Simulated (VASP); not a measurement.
These are PBE GGA, VASP's PBE PAW potentials (set 64) (plane waves; VASP) values and carry that method's errors.

VASP ran on this input.

**INCAR**
```
SYSTEM = SiRu
PREC = Accurate; ENCUT = 300; LREAL = .FALSE.
LASPH = .TRUE.
EDIFF = 1E-6; NELM = 100; ALGO = Normal
LMAXMIX = 4
ISMEAR = 0; SIGMA = 0.02
GGA = PE
ISIF = 2
LWAVE = .FALSE.; LCHARG = .FALSE.
```

File POSCAR:
```
SiRu
4.70860
  1.0000000000   0.0000000000   0.0000000000
  0.0000000000   1.0000000000   0.0000000000
  0.0000000000   0.0000000000   1.0000000000
Si Ru
4 4
Cartesian
  0.1624200000   0.3375800000   0.6624200000
  0.3375800000   0.6624200000   0.1624200000
  0.6624200000   0.1624200000   0.3375800000
  0.8375800000   0.8375800000   0.8375800000
  0.8705900000   0.6294100000   0.3705900000
  0.6294100000   0.3705900000   0.8705900000
  0.3705900000   0.8705900000   0.6294100000
  0.1294100000   0.1294100000   0.1294100000
```

File KPOINTS:
```
Automatic mesh
0
Gamma
8 8 8
0 0 0
```

POTCAR, in this order: Si Ru_pv (PBE.64 set). Program: vasp_std.

Output of the run:

File OSZICAR:
```
       N       E                     dE             d eps       ncg     rms          rms(c)
DAV:   1     0.511329564083E+03    0.51133E+03   -0.30910E+04  4582   0.113E+03
DAV:   2    -0.395503166397E+02   -0.55088E+03   -0.53676E+03  4272   0.380E+02
DAV:   3    -0.661904975181E+02   -0.26640E+02   -0.26251E+02  4603   0.772E+01
DAV:   4    -0.666847839695E+02   -0.49429E+00   -0.49311E+00  4588   0.984E+00
DAV:   5    -0.666955564991E+02   -0.10773E-01   -0.10769E-01  5097   0.139E+00    0.323E+01
DAV:   6    -0.641554312945E+02    0.25401E+01   -0.21341E+01  4395   0.261E+01    0.756E+00
DAV:   7    -0.637329191517E+02    0.42251E+00   -0.29535E+00  4369   0.943E+00    0.746E+00
DAV:   8    -0.636264752622E+02    0.10644E+00   -0.39635E-01  4261   0.347E+00    0.757E-01
DAV:   9    -0.636249886110E+02    0.14867E-02   -0.16951E-02  4865   0.631E-01    0.475E-01
DAV:  10    -0.636244358648E+02    0.55275E-03   -0.25951E-03  4387   0.322E-01    0.121E-01
DAV:  11    -0.636244129732E+02    0.22892E-04   -0.25073E-04  4471   0.859E-02    0.534E-02
DAV:  12    -0.636244123399E+02    0.63332E-06   -0.15016E-05  4171   0.215E-02    0.115E-02
DAV:  13    -0.636244092199E+02    0.31199E-05   -0.24024E-06  2764   0.909E-03    0.395E-03
DAV:  14    -0.636244088505E+02    0.36941E-06   -0.30293E-07  2274   0.291E-03
   1 F= -.63624409E+02 E0= -.63624409E+02  d E =-.112629E-17
```

**OUTCAR**
```
------------------------ aborting loop because EDIFF is reached ----------------------------------------
  FORCE on cell =-STRESS in cart. coord.  units (eV):
  Direction    XX          YY          ZZ          XY          YZ          ZX
  --------------------------------------------------------------------------------------
  Total        2.4689662      2.4689662      2.4689662      0.0000000      0.0000000      0.0000000
  in kB       37.8922448     37.8922448     37.8922448      0.0000000      0.0000000      0.0000000
  external PRESSURE =      37.8922448 kB  Pullay stress =       0.0000000 kB
  volume of cell :      104.39
      direct lattice vectors                 reciprocal lattice vectors
     4.708600000  0.000000000  0.000000000     0.212377352  0.000000000  0.000000000
     0.000000000  4.708600000  0.000000000     0.000000000  0.212377352  0.000000000
     0.000000000  0.000000000  4.708600000     0.000000000  0.000000000  0.212377352
 POSITION                                       TOTAL-FORCE (eV/Angst)
 -----------------------------------------------------------------------------------
      0.76477      1.58953      3.11907        -0.037095      0.037095     -0.037095
      1.58953      3.11907      0.76477         0.037095     -0.037095     -0.037095
      3.11907      0.76477      1.58953        -0.037095     -0.037095      0.037095
      3.94383      3.94383      3.94383         0.037095      0.037095      0.037095
      4.09926      2.96364      1.74496        -0.059224      0.059224     -0.059224
      2.96364      1.74496      4.09926         0.059224     -0.059224     -0.059224
      1.74496      4.09926      2.96364        -0.059224     -0.059224      0.059224
      0.60934      0.60934      0.60934         0.059224      0.059224      0.059224
 -----------------------------------------------------------------------------------
    total drift:                                0.000002      0.000001     -0.000000
  FREE ENERGIE OF THE ION-ELECTRON SYSTEM (eV)
  ---------------------------------------------------
  free  energy   TOTEN  =       -63.6244088505 eV

  energy  without entropy=      -63.6244088505  energy(sigma->0) =      -63.62440885
```
(Selected blocks of OUTCAR.)

At this cut-off the stress carries a Pulay error, which pulls relaxed volumes low.

The structure comes from a computed database's SiRu entry; how it stands against other phases isn't given here. The cell was not relaxed at this level. The run is one of a series of settings (KPOINTS 8×8×8 Γ-centred mesh against the base run), some of them coarse on purpose.
